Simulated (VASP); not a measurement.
OSZICAR of a VASP run on ZrS2:

**OSZICAR**
```
       N       E                     dE             d eps       ncg     rms          rms(c)
DAV:   1     0.150067746828E+03    0.15007E+03   -0.97650E+03   808   0.952E+02
DAV:   2    -0.151698124401E+01   -0.15158E+03   -0.14910E+03   840   0.232E+02
DAV:   3    -0.174534231581E+02   -0.15936E+02   -0.15918E+02  1144   0.685E+01
DAV:   4    -0.178851744624E+02   -0.43175E+00   -0.43156E+00   840   0.989E+00
DAV:   5    -0.179013728233E+02   -0.16198E-01   -0.16198E-01  1024   0.176E+00    0.157E+01
DAV:   6    -0.156033358064E+02    0.22980E+01   -0.10104E+01   728   0.170E+01    0.795E+00
DAV:   7    -0.155603116684E+02    0.43024E-01   -0.68202E-01   936   0.497E+00    0.348E+00
DAV:   8    -0.155691011296E+02   -0.87895E-02   -0.91417E-02   816   0.204E+00    0.627E-01
DAV:   9    -0.155686406447E+02    0.46048E-03   -0.98837E-03   896   0.701E-01    0.445E-01
DAV:  10    -0.155683211512E+02    0.31949E-03   -0.17148E-03   888   0.308E-01    0.158E-01
DAV:  11    -0.155680902604E+02    0.23089E-03   -0.16667E-04   832   0.793E-02    0.509E-02
DAV:  12    -0.155678898555E+02    0.20040E-03   -0.15496E-04   856   0.709E-02    0.463E-02
DAV:  13    -0.155679077500E+02   -0.17894E-04   -0.67535E-05   656   0.502E-02    0.259E-02
DAV:  14    -0.155681228218E+02   -0.21507E-03   -0.11441E-04   792   0.709E-02    0.320E-02
DAV:  15    -0.155682070935E+02   -0.84272E-04   -0.20709E-05   736   0.252E-02    0.101E-02
DAV:  16    -0.155682283271E+02   -0.21234E-04   -0.13707E-05   520   0.350E-02    0.206E-03
DAV:  17    -0.155682136422E+02    0.14685E-04   -0.10844E-05   640   0.226E-02    0.449E-03
DAV:  18    -0.155681002111E+02    0.11343E-03   -0.22606E-05   528   0.326E-02    0.324E-03
DAV:  19    -0.155680765594E+02    0.23652E-04   -0.87643E-06   472   0.241E-02    0.628E-04
DAV:  20    -0.155680790358E+02   -0.24764E-05   -0.64305E-06   480   0.177E-02
   1 F= -.15568079E+02 E0= -.15568079E+02  d E =-.155681E+02
```

**Question.** Which electronic solver shows in the log?

**Answer.** It is blocked Davidson (ALGO = Normal, or the opening steps of other solvers). The INCAR had ALGO = Normal.

**Question.** Can the final energy be trusted as converged?

**Answer.** Self-consistency was reached. It stopped with EDIFF = 1E-5, NELM = 100, NSW = 50 and EDIFFG = -0.03 after 1 ionic step (optB88-vdW, plane waves, VASP's PBE PAW potentials (set 64)).

The cell is a sheet with vacuum, built from ZrS2 (1T layered).
